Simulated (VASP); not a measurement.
# Pt2SeS (P6/mmm) in VASP: further runs

Runs on Pt2SeS. Level: PBE. Tasks: relaxation of cell and atoms, single point.

Program: VASP 6.6.1. These are calculated values, not measurements. Logs are shortened: lines on timing, memory, paths and dates and some standing lists are left out, and cuts for length are marked.

### 1 The cell of the first run

The structure is hexagonal, space group P6/mmm (No. 191). Conventional cell: a = 4.416 Å, b = 4.416 Å, c = 4.637 Å, α = 90.00°, β = 90.00°, γ = 120.00°. Pt (site symmetry -6m2) has 3 Se at 2.55 Å and 3 Pt at 2.55 Å as nearest neighbours. Se (site symmetry 6/mmm) has 2 S at 2.32 Å and 6 Pt at 2.55 Å as nearest neighbours. S (site symmetry 6/mmm) is surrounded by 2 Se at 2.32 Å.

The cell was built by a generator and needn't be a form met in nature.

### 2 Relaxation of cell and atoms, PBE (species swapped into the Na2LiN type (P6/mmm, No. 191))

Input file INCAR:

```
SYSTEM = Pt2SeS
PREC = Accurate ; ENCUT = 600
EDIFF = 1E-7 ; ISMEAR = 0
SIGMA = 0.1 ; LREAL = .FALSE.
LASPH = .TRUE. ; NELM = 60
ALGO = Normal ; ISIF = 3
LWAVE = .FALSE. ; LCHARG = .FALSE.
GGA = PE ; IBRION = 2
NSW = 90 ; EDIFFG = -0.04
```

Input file KPOINTS:

```
Automatic mesh
0
G
  6 6 4
  0 0 0
```

Input file POSCAR:

```
Pt2SeS
1.0
    4.4159387000      0.0000000000      0.0000000000
   -2.2079693500      3.8243151000      0.0000000000
    0.0000000000      0.0000000000      4.6367362100
Pt Se S
2 1 1
Direct
    0.3333333300      0.6666666700      0.0000000000
    0.6666666700      0.3333333300      0.0000000000
    0.0000000000      0.0000000000      0.0000000000
    0.0000000000      0.0000000000      0.5000000000
```

Potentials or basis: VASP PAW PBE potentials, release 64 (Pt, Se, S).

Run with:

```
$ cat potpaw_PBE.64/Pt/POTCAR potpaw_PBE.64/Se/POTCAR potpaw_PBE.64/S/POTCAR > POTCAR
$ mpirun -np 1 vasp_std > vasp.out
```

OUTCAR:

```text
SYSTEM = Pt2SeS
   PREC = Accurate
   ENCUT = 600
   EDIFF = 1E-7
   ISMEAR = 0
   LREAL = .FALSE.
   LASPH = .TRUE.
   NELM = 60
   ISIF = 3
   GGA = PE
   IBRION = 2
   NSW = 90
   EDIFFG = -0.04

 ion  position               nearest neighbor table
   1  0.333  0.667  0.000-   3 2.55   2 2.55   2 2.55   3 2.55   3 2.55   2 2.55
   2  0.667  0.333  0.000-   3 2.55   1 2.55   1 2.55   3 2.55   3 2.55   1 2.55
   3  0.000  0.000  0.000-   4 2.32   4 2.32   1 2.55   2 2.55   2 2.55   1 2.55   2 2.55   1 2.55

   4  0.000  0.000  0.500-   3 2.32   3 2.32

  LATTYP: Found a hexagonal cell.
 ALAT       =     4.4159387000
 C/A-ratio  =     1.0500001302

  Lattice vectors:

 A1 = (   4.4159387000,   0.0000000000,   0.0000000000)
 A2 = (  -2.2079693500,   3.8243151000,   0.0000000000)
 A3 = (   0.0000000000,   0.0000000000,   4.6367362100)

Analysis of symmetry for initial positions (statically):
=====================================================================
 Subroutine PRICEL returns:
 Original cell was already a primitive cell.

 Routine SETGRP: Setting up the symmetry group for a
 hexagonal supercell.

 Subroutine GETGRP returns: Found 24 space group operations
 (whereof 24 operations were pure point group operations)
 out of a pool of 24 trial point group operations.

The static configuration has the point symmetry D_6h.

Analysis of symmetry for dynamics (positions and initial velocities):
=====================================================================
 Subroutine PRICEL returns:
 Original cell was already a primitive cell.

 Routine SETGRP: Setting up the symmetry group for a
 hexagonal supercell.

 Subroutine GETGRP returns: Found 24 space group operations
 (whereof 24 operations were pure point group operations)
 out of a pool of 24 trial point group operations.

The dynamic configuration has the point symmetry D_6h.

 Subroutine INISYM returns: Found 24 space group operations
 (whereof 24 operations are pure point group operations),
 and found     1 'primitive' translations

----------------------------------------------------------------------------------------

                                     Primitive cell

  volume of cell :      78.3049

  direct lattice vectors                    reciprocal lattice vectors
     4.415938700  0.000000000  0.000000000     0.226452419  0.130742365  0.000000000
    -2.207969350  3.824315100  0.000000000     0.000000000  0.261484730  0.000000000
     0.000000000  0.000000000  4.636736210     0.000000000  0.000000000  0.215668944

  length of vectors
     4.415938700  4.415938704  4.636736210     0.261484730  0.261484730  0.215668944

  position of ions in fractional coordinates (direct lattice)
     0.333333330  0.666666670  0.000000000
     0.666666670  0.333333330  0.000000000
     0.000000000  0.000000000  0.000000000
     0.000000000  0.000000000  0.500000000

  ion indices of the primitive-cell ions
   primitive index   ion index
                 1           1
                 2           2
                 3           3
                 4           4

----------------------------------------------------------------------------------------

 KPOINTS: Automatic mesh

Automatic generation of k-mesh.
 Grid dimensions read from file:
 generate k-points for:    6    6    4

 Generating k-lattice:

  Cartesian coordinates                     Fractional coordinates (reciprocal lattice)
     0.037742070  0.021790394  0.000000000     0.166666667  0.000000000  0.000000000
     0.000000000  0.043580788  0.000000000     0.000000000  0.166666667  0.000000000
     0.000000000  0.000000000  0.053917236     0.000000000  0.000000000  0.250000000

  Length of vectors
     0.043580788  0.043580788  0.053917236

  Shift w.r.t. Gamma in fractional coordinates (k-lattice)
     0.000000000  0.000000000  0.000000000

 Subroutine IBZKPT returns following result:
 ===========================================

 Found     21 irreducible k-points:

 Following reciprocal coordinates:
            Coordinates               Weight
  0.000000  0.000000  0.000000      1.000000
  0.166667  0.000000  0.000000      6.000000
  0.333333  0.000000  0.000000      6.000000
  0.500000  0.000000  0.000000      3.000000
  0.166667  0.166667  0.000000      6.000000
  0.333333  0.166667  0.000000     12.000000
[... 13 lines left out ...]
  0.333333  0.166667  0.500000     12.000000
  0.333333  0.333333  0.500000      2.000000
   k-points           NKPTS =     21   k-points in BZ     NKDIM =     21   number of bands    NBANDS=     20
   number of dos      NEDOS =    301   number of ions     NIONS =      4
   total plane-waves  NPLWV =  51840
   dimension x,y,z NGX =    36 NGY =   36 NGZ =   40
   dimension x,y,z NGXF=    72 NGYF=   72 NGZF=   80
   ions per type =               2   1   1
   NGX,Y,Z   is equivalent  to a cutoff of  13.55, 13.55, 14.34 a.u.
   NGXF,Y,Z  is equivalent  to a cutoff of  27.11, 27.11, 28.68 a.u.
 SYSTEM =  Pt2SeS
   PREC   = accura    normal or accurate (medium, high low for compatibility)
   ISTART =      0    job   : 0-new  1-cont  2-samecut
   ICHARG =      2    charge: 1-file 2-atom 10-const
   ISPIN  =      1    spin polarized calculation?
   LNONCOLLINEAR =      F non collinear calculations
   LSORBIT =      F    spin-orbit coupling
   LASPH  =      T    aspherical Exc in radial PAW
   ENCUT  =  600.0 eV  44.10 Ry    6.64 a.u.   8.82  8.82  9.26*2*pi/ulx,y,z
   NELM   =     60;   NELMIN=  2; NELMDL= -5     # of ELM steps
   EDIFF  = 0.1E-06   stopping-criterion for ELM
   LREAL  =      F    real-space projection
   EDIFFG = -.4E-01   stopping-criterion for IOM
   NSW    =     90    number of steps for IOM
   IBRION =      2    ionic relax: 0-MD 1-quasi-New 2-CG
   NFREE  =      1    steps in history (QN), initial steepest desc. (CG)
   ISIF   =      3    stress and relaxation
   ISYM   =      2    0-nonsym 1-usesym 2-fastsym
   POTIM  = 0.5000    time-step for ionic-motion
   TEBEG  =    0.0;   TEEND  =   0.0 temperature during run
   PSTRESS=    0.0 pullay stress
   NELECT =      32.0000    total number of electrons
   NUPDOWN=      -1.0000    fix difference up-down
   EMIN   =  10.00;   EMAX   =-10.00  energy-range for DOS
   EFERMI =   0.00;   METHOD = LEGACY
   ISMEAR =     0;   SIGMA  =   0.10  broadening in eV -4-tet -1-fermi 0-gaus
   EFERMI_NEDOS =   21; number of points for ismear=-14 and -15
   IALGO  =     38    algorithm
   IMIX   =      4    mixing-type and parameters
     AMIX     =   0.40;   BMIX     =  1.00
     AMIX_MAG =   1.60;   BMIX_MAG =  1.00
  volume/ion in A,a.u.               =      19.58       132.11
  Fermi-wavevector in a.u.,A,eV,Ry     =   1.214866  2.295764 20.080838  1.475900
  Thomas-Fermi vector in A             =   2.350272
   LORBIT       =      0    0 simple, 1 ext, 2 COOP (PROOUT), +10 PAW based schemes
   GGA     = PE    functional components
   LHFCALC =     F    Hartree Fock is set to
   AEXX    =    0.0000 exact exchange contribution
   IVDW    =     0    specifies the selected vdW correction
   LEPSILON=     F    determine dielectric tensor
   LRPA    =     F    only Hartree local field effects (RPA)
 conjugate gradient relaxation of ions
 non-spin polarized calculation
 Gauss-broadening in eV      SIGMA  =   0.10
  energy-cutoff  :      600.00
  volume of cell :       78.30
 maximum number of plane-waves:      2634
 NGX is ok and might be reduce to    36
   NGX = 17   NGY = 17   NGZ = 19

--------------------------------------- Ionic step        1  -------------------------------------------

 number of electron      31.9999996 magnetization

 Free energy of the ion-electron system (eV)
  ---------------------------------------------------
  ext. energy  EPLUGINS =         0.00000000
  ---------------------------------------------------
  free energy    TOTEN  =       -15.81646653 eV

  energy without entropy =      -15.78990283  energy(sigma->0) =      -15.80318468

------------------------ aborting loop because EDIFF is reached ----------------------------------------

  FORCE on cell =-STRESS in cart. coord.  units (eV):
  Direction    XX          YY          ZZ          XY          YZ          ZX
  --------------------------------------------------------------------------------------
  -------------------------------------------------------------------------------------
  Total        8.3830415      8.3830415      7.2921881     -0.0000000     -0.0000000      0.0000000
  in kB      171.5232931    171.5232934    149.2036165     -0.0000000     -0.0000000      0.0000000
  external PRESSURE =     164.0834010 kB  Pullay stress =       0.0000000 kB
[... 23 lines left out ...]
  energy  without entropy=      -15.7899028312  energy(sigma->0) =      -15.80318468

--------------------------------------- Ionic step        2  -------------------------------------------

 number of electron      32.0000000 magnetization

 E-fermi :   2.9275     XC(G=0):  -9.3667

 val. band max:        2.9254398912   @ k =   0.1667   0.0000   0.5000
 cond. band min:       2.9278093217   @ k =   0.1667   0.0000   0.5000
 fundamental gap:      0.0023694305
 Fermi energy:         2.9275470577

 k-point     1 :       0.0000    0.0000    0.0000
  band No.  band energies     occupation
      1     -11.6173      2.00000
      2      -7.3576      2.00000
      3      -2.7110      2.00000
      4      -2.2107      2.00000
      5      -2.2107      2.00000
      6       0.1750      2.00000
[... 12 lines left out ...]
     19       7.3236      0.00000
[... 532 lines left out ...]
  energy  without entropy=      -16.2562876184  energy(sigma->0) =      -16.27642995

--------------------------------------- Ionic step        4  -------------------------------------------

 number of electron      31.9999997 magnetization

 E-fermi :   4.4994     XC(G=0): -10.0763

 val. band max:        4.4988405177   @ k =   0.3333   0.3333   0.2500
 cond. band min:       4.5052921708   @ k =   0.1667   0.1667   0.5000
 fundamental gap:      0.0064516530
 Fermi energy:         4.4994389215

 k-point     1 :       0.0000    0.0000    0.0000
  band No.  band energies     occupation
      1     -11.1095      2.00000
      2      -5.9356      2.00000
      3      -2.1687      2.00000
      4      -1.7362      2.00000
      5      -1.7362      2.00000
      6       1.5644      2.00000
[... 12 lines left out ...]
     19       8.8755      0.00000
[... 532 lines left out ...]
  energy  without entropy=      -16.3223058585  energy(sigma->0) =      -16.34263047

--------------------------------------- Ionic step        6  -------------------------------------------

 number of electron      32.0000002 magnetization

 Free energy of the ion-electron system (eV)
  ---------------------------------------------------
  ext. energy  EPLUGINS =         0.00000000
  ---------------------------------------------------
  free energy    TOTEN  =       -16.36328248 eV

  energy without entropy =      -16.32265871  energy(sigma->0) =      -16.34297059

 E-fermi :   4.1986     XC(G=0):  -9.9548

 val. band max:        4.1968337045   @ k =   0.3333   0.3333   0.2500
 cond. band min:       4.2044303126   @ k =   0.1667   0.0000   0.5000
 fundamental gap:      0.0075966081
 Fermi energy:         4.1985970468

 k-point     1 :       0.0000    0.0000    0.0000
  band No.  band energies     occupation
      1     -11.0898      2.00000
      2      -6.3319      2.00000
      3      -2.0385      2.00000
      4      -2.0385      2.00000
      5      -1.8906      2.00000
      6       1.2193      2.00000
[... 12 lines left out ...]
     19       8.7885      0.00000
[... 490 lines left out ...]
  FREE ENERGIE OF THE ION-ELECTRON SYSTEM (eV)
  ---------------------------------------------------
  free  energy   TOTEN  =       -16.3632824757 eV

  energy  without entropy=      -16.3226587087  energy(sigma->0) =      -16.34297059

 reached required accuracy - stopping structural energy minimisation
```

It took 2.8 min on 1 thread of Intel Xeon 6975P-C (Granite Rapids), shared host; peak memory 0.25 GiB.

Results:

```
Free energy                            : -16.3633 eV
Relaxed volume                         : 22.75 Å³/atom
Relaxed cell                           : a = 4.579 Å, b = 4.579 Å, c = 5.012 Å, α = 90.00°, β = 90.00°, γ = 120.00°
Space group after relaxing (to 0.05 Å) : P6/mmm (No. 191)
Energy gained by relaxing              : 136.7 meV/atom
Ionic steps                            : 6
Pressure after relaxing                : 0.1 GPa
Band gap on the k mesh                 : none (metal or under the smearing width)
```

Step by step:
| step | energy change (eV) | largest force (eV/Å) | pressure (GPa) | volume (Å³) |
| --- | --- | --- | --- | --- |
| 1 | 0.0000 | 0.0000 | 16.41 | 78.30 |
| 2 | -0.0156 | 0.0000 | -8.66 | 103.29 |
| 3 | -0.4801 | 0.0000 | -0.08 | 89.37 |
| 4 | -0.4804 | 0.0000 | 0.16 | 89.13 |
| 5 | -0.5465 | 0.0000 | 0.11 | 90.86 |
| 6 | -0.5468 | 0.0000 | 0.13 | 90.99 |

Final structure:
```xyz
4
Lattice="4.5786 0.0000 0.0000 -2.2893 3.9652 0.0000 0.0000 0.0000 5.0120" Properties=species:S:1:pos:R:3 pbc="T T T"
Pt    0.0000    2.6435    0.0000
Pt    2.2893    1.3217    0.0000
Se    0.0000    0.0000    0.0000
S     0.0000    0.0000    2.5060
```

Caveat: the volume moved by over 15 % at a fixed basis, so the end points are rough.

### 3 Single point, PBE (species swapped into the Na2LiN type (P6/mmm, No. 191))

Input file INCAR:

```
  PREC = Accurate
  ENCUT = 520
  EDIFF = 1E-6
  ISMEAR = 0
  SIGMA = 0.1
  LREAL = False
  LASPH = True
  NELM = 100
  ALGO = Fast
  ISIF = 2
  LWAVE = False
  LCHARG = True
  GGA = PE
  LELF = True
  LVHAR = True
  NBANDS = 24
```

Input file KPOINTS:

```
Automatic mesh
0
Gamma
  6 6 4
```

POSCAR is that of step 2.

Potentials or basis: VASP PAW PBE potentials, release 64 (Pt, Se, S).

Run with:

```
$ cat potpaw_PBE.64/Pt/POTCAR potpaw_PBE.64/Se/POTCAR potpaw_PBE.64/S/POTCAR > POTCAR
$ mpirun -np 1 vasp_std > vasp.out
```

Wall time 23 s (1 thread of Intel Xeon 6975P-C (Granite Rapids), shared host); peak memory 0.22 GiB.

Results (log left out):

| Property | Result |
| --- | --- |
| Free energy | -15.8159 eV |
| Pressure | 16.3 GPa |
| Band gap on the k mesh | none (metal or under the smearing width) |

Stress tensor (GPa, compression positive):
```
17.09  0.00  0.00
 0.00 17.09  0.00
 0.00  0.00 14.86
```

Levels at points of the mesh, in eV from the Fermi level:
```
           k point  band 13  band 14  band 15  band 16  band 17  band 18  band 19  band 20
(0.00, 0.00, 0.00)    -1.23    -0.84    -0.84    -0.73     3.50     3.50     4.36     4.36
(0.50, 0.00, 0.00)    -1.31    -1.11    -0.53    -0.05     0.71     1.52     4.29     5.86
(0.00, 0.00, 0.50)    -1.07    -0.53     0.05     0.05     0.30     2.54     2.93     2.93
(0.50, 0.00, 0.50)    -0.99    -0.78    -0.68    -0.56    -0.33     0.08     2.47     5.07
```

Caveat: so large a pressure means that the cell lies far from this level's equilibrium, or that cutoff or potentials fall short.

### 4 Single point, PBE (species swapped into the Na2LiN type (P6/mmm, No. 191))

Input file INCAR:

```
SYSTEM = Pt2SeS
PREC     = Accurate       ! precision mode
ENCUT    = 520            ! plane-wave cutoff, eV
EDIFF    = 1E-6           ! SCF threshold, eV
ISMEAR   = 0              ! smearing method
SIGMA    = 0.1            ! smearing width, eV
LREAL    = .FALSE.        ! projectors in reciprocal space
LASPH    = .TRUE.         ! aspherical terms in the spheres
NELM     = 100            ! most SCF steps
ALGO     = Fast           ! electronic algorithm
ISIF     = 2              ! what is computed and relaxed
LWAVE    = .FALSE.        ! write WAVECAR
LCHARG   = .FALSE.        ! write CHGCAR
GGA      = PE             ! functional
NBANDS   = 24             ! bands
```

Input file KPOINTS:

```
Automatic mesh
0
G
  12 12 10
  0 0 0
```

Input file POSCAR:

```
Pt2SeS
1.0
    4.5954913173      0.0000000000      0.0000000000
   -2.2977456586      3.9798122237      0.0000000000
    0.0000000000      0.0000000000      4.9352611809
Pt Se S
2 1 1
Direct
    0.3333333333      0.6666666667      0.0000000000
    0.6666666667      0.3333333333      0.0000000000
    0.0000000000      0.0000000000      0.0000000000
    0.0000000000      0.0000000000      0.5000000000
```

Run with:

```
$ cat potpaw_PBE.64/Pt/POTCAR potpaw_PBE.64/Se/POTCAR potpaw_PBE.64/S/POTCAR > POTCAR
$ mpirun -np 1 vasp_std > vasp.out
```

It took 2.3 min on 1 thread of AMD EPYC 9R45 (Zen 5), shared host; peak memory 0.37 GiB.

It converged, with:

- Free energy: -16.4729 eV
- Pressure: -0.1 GPa
- Band gap on the k mesh: none (metal or under the smearing width)

Stress tensor (GPa, compression positive):
```
-0.05  0.00  0.00
 0.00 -0.05  0.00
 0.00  0.00 -0.13
```

Levels at points of the mesh, in eV from the Fermi level:
```csv
k point,band 12,band 13,band 14,band 15,band 16,band 17,band 18,band 19,band 20,band 21
"(0.00, 0.00, 0.00)",-0.93,-0.93,-0.62,-0.62,-0.55,2.84,2.84,4.47,4.47,4.90
"(0.50, 0.00, 0.00)",-1.22,-0.99,-0.93,-0.41,-0.08,0.51,1.36,4.43,5.19,5.71
"(0.00, 0.00, 0.50)",-1.42,-1.38,-0.43,-0.03,0.03,0.03,2.47,2.47,2.99,4.90
"(0.50, 0.00, 0.50)",-1.22,-0.84,-0.63,-0.52,-0.43,-0.34,-0.07,1.88,5.34,5.51
```

Spin-orbit coupling is left out, which matters for the levels of Pt.

### 5 The runs side by side

| task | cell | k mesh | cutoff (eV) | gap on the mesh (eV) | pressure (GPa) |
| --- | --- | --- | --- | --- | --- |
| relaxation of cell and atoms | relaxed from: species swapped into the Na2LiN type (P6/mmm, No. 191) | 6 × 6 × 4 | 600 | none | 0.1 |
| single point | species swapped into the Na2LiN type (P6/mmm, No. 191) | 6 × 6 × 4 | 520 | none | 16.3 |
| single point | species swapped into the Na2LiN type (P6/mmm, No. 191) | 12 × 12 × 10 | 520 | none | -0.1 |

Alike in all rows: level PBE; potentials or basis VASP PAW PBE potentials, release 64 (Pt, Se, S); no spin polarisation; smearing gaussian 0.1 eV.

Caveats: the volume moved by over 15 % at a fixed basis, so the end points are rough (some runs); so large a pressure means that the cell lies far from this level's equilibrium, or that cutoff or potentials fall short (some runs).

Total energies depend on the potentials used, so only differences within one code and one set of settings carry meaning.
